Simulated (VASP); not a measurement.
Level of theory: PBE GGA, VASP's PBE PAW potentials (set 64) (plane waves; VASP 6.6.1).

The input files of a VASP run:

**KPOINTS**
```
Automatic mesh
0
G
 9 9 9
```

**INCAR**
```
PREC = Accurate
SIGMA = 0.1
ENCUT = 400   # plane-wave cut-off (eV)
NELM = 100
LMAXMIX = 4
LASPH = T   # aspherical one-centre terms
ALGO = Normal
LREAL = F   # projection in real space or not
EDIFF = 1E-6   # SCF stop (eV)
ISIF = 2
LWAVE = F
GGA = PE
LCHARG = F
ISMEAR = 1
SYSTEM = Ba
```

### POSCAR
```
Ba
1
   -2.5579860000     2.4435340000     2.5203420000
    2.5579860000    -2.4435340000     2.5203420000
    2.5579860000     2.4435340000    -2.5203420000
Ba
1
Direct
  0.0000000000   0.0000000000   0.0000000000
```

POTCAR, in this order: Ba_sv (PBE.64 set). Program: vasp_std.

Output

### OSZICAR
```
       N       E                     dE             d eps       ncg     rms          rms(c)
DAV:   1     0.502544618315E+02    0.50254E+02   -0.37972E+03  2250   0.743E+02
DAV:   2     0.388225587592E-01   -0.50216E+02   -0.49356E+02  2679   0.140E+02
DAV:   3    -0.185152755298E+01   -0.18904E+01   -0.18786E+01  2890   0.316E+01
DAV:   4    -0.190487639710E+01   -0.53349E-01   -0.53257E-01  3553   0.433E+00
DAV:   5    -0.190537283753E+01   -0.49644E-03   -0.49539E-03  3227   0.294E-01    0.163E+00
DAV:   6    -0.190506190147E+01    0.31094E-03   -0.26140E-03  3041   0.600E-01    0.971E-01
DAV:   7    -0.190549607583E+01   -0.43417E-03   -0.61403E-03  2525   0.959E-01    0.422E-02
DAV:   8    -0.190567602508E+01   -0.17995E-03   -0.35601E-04  3664   0.122E-01    0.281E-02
DAV:   9    -0.190568363914E+01   -0.76141E-05   -0.76358E-06  2992   0.286E-02    0.777E-03
DAV:  10    -0.190568537236E+01   -0.17332E-05   -0.48441E-06  3024   0.162E-02    0.194E-03
DAV:  11    -0.190568538656E+01   -0.14203E-07   -0.41459E-07  1448   0.720E-03
   1 F= -.19056854E+01 E0= -.19053240E+01  d E =-.108415E-02
```

**OUTCAR**
```
------------------------ aborting loop because EDIFF is reached ----------------------------------------
  FORCE on cell =-STRESS in cart. coord.  units (eV):
  Direction    XX          YY          ZZ          XY          YZ          ZX
  --------------------------------------------------------------------------------------
  Total        0.0145009      0.0843313      0.0277215      0.0000000      0.0000000      0.0000000
  in kB        0.3686975      2.1441910      0.7048411      0.0000000      0.0000000      0.0000000
  external PRESSURE =       1.0725765 kB  Pullay stress =       0.0000000 kB
  volume of cell :       63.01
      direct lattice vectors                 reciprocal lattice vectors
    -2.557986000  2.443534000  2.520342000     0.000000000  0.204621667  0.198385775
     2.557986000 -2.443534000  2.520342000     0.195466277  0.000000000  0.198385775
     2.557986000  2.443534000 -2.520342000     0.195466277  0.204621667  0.000000000
 POSITION                                       TOTAL-FORCE (eV/Angst)
 -----------------------------------------------------------------------------------
      0.00000      0.00000      0.00000         0.000000     -0.000000     -0.000000
 -----------------------------------------------------------------------------------
    total drift:                                0.000000      0.000000      0.000000
  FREE ENERGIE OF THE ION-ELECTRON SYSTEM (eV)
  ---------------------------------------------------
  free  energy   TOTEN  =        -1.9056853866 eV

  energy  without entropy=       -1.9046012356  energy(sigma->0) =       -1.90532400
```
(Selected blocks of OUTCAR.)

OUTCAR:
```
 val. band max:        1.6720692559   @ k =  -0.3333  -0.4444   0.2222

 cond. band min:       1.6786969387   @ k =  -0.3333  -0.4444   0.1111


 Fermi energy:         1.6754821400

 k-point     1 :       0.0000    0.0000    0.0000
  band No.  band energies     occupation
      1     -27.2409      2.00000
      2     -12.1903      2.00000
      3     -12.1902      2.00000
      4     -12.1900      2.00000
      5      -1.1055      2.00000
      6       3.3269     -0.00000
      7       3.5176     -0.00000
      8       3.6018     -0.00000
      9       4.6897      0.00000

 k-point     2 :       0.1111    0.0000   -0.0000
  band No.  band energies     occupation
      1     -27.2358      2.00000
      2     -12.2475      2.00000
      3     -12.2088      2.00000
      4     -12.1915      2.00000
      5      -0.8720      2.00000
      6       3.2119     -0.00000
      7       3.4617     -0.00000
      8       3.6726     -0.00000
      9       4.6505      0.00000

 k-point     3 :       0.2222    0.0000   -0.0000
  band No.  band energies     occupation
      1     -27.2228      2.00000
      2     -12.3879      2.00000
      3     -12.2551      2.00000
      4     -12.1951      2.00000
      5      -0.2571      2.00000
      6       2.8171     -0.00000
      7       2.9702     -0.00000
      8       4.3481      0.00000
      9       4.7167      0.00000

 k-point     4 :       0.3333    0.0000   -0.0000
  band No.  band energies     occupation
      1     -27.2079      2.00000
      2     -12.5398      2.00000
      3     -12.3068      2.00000
      4     -12.1991      2.00000
      5       0.4332      2.00000
      6       2.4496     -0.00000
      7       2.6463     -0.00000
      8       4.9423      0.00000
      9       5.1091      0.00000

 k-point     5 :       0.4444    0.0000   -0.0000
  band No.  band energies     occupation
      1     -27.1981      2.00000
      2     -12.6350      2.00000
      3     -12.3400      2.00000
...
```

Unless said otherwise, spin-orbit coupling is left out, though it shifts the bands of the heavy elements here.

The compound is Ba in the bcc structure. The cell was not relaxed at this level, and the lattice is strained from cubic to body-centred orthorhombic (Immm).
